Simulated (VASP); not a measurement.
Runs of VASP 6.6.1 on TePdSe. The cell holds a slab with vacuum, 6 atoms: a = 3.684 Å, b = 3.684 Å, c = 23.630 Å, α = 90.00°, β = 90.00°, γ = 120.00°. The cell was built by a generator and needn't be a form met in nature.

| cell | gap on the mesh (eV) | largest force (eV/Å) | work function (eV) |
| --- | --- | --- | --- |
| upper layer slid by (0/6, 1/6) of the cell | none | 0.30 | 4.38 |
| upper layer slid by (0/6, 0/6) of the cell | none | 0.31 | - |
| as given | none | 0.31 | (a) |
| upper layer slid by (1/6, 2/6) of the cell | none | 0.28 | - |

Alike in all rows: task single point; level PBE+D3(BJ); potentials or basis VASP PAW PBE potentials, release 64 (Pd, Se, Te); no spin polarisation; k mesh 9 × 9 × 1; cutoff (eV) 520; smearing gaussian 0.1 eV.

Task: Estimate the missing entries.

Result: (a) 4.40.

A k mesh can miss the band edges, and the runs leave out spin-orbit coupling on Pd, Se, Te.

A gap of «none» marks a metal or a gap under the smearing width.

Time and hardware: 4 timed runs behind this (PBE+D3(BJ) single point; inputs of 6 atoms) needed 3 to 6 min of wall time each, on one MPI rank of Intel Xeon Platinum 8259CL (Skylake/Cascade Lake). Launch command: `mpirun -np 1 vasp_std > vasp.out`. The hosts were shared with other jobs, which can slow a run.
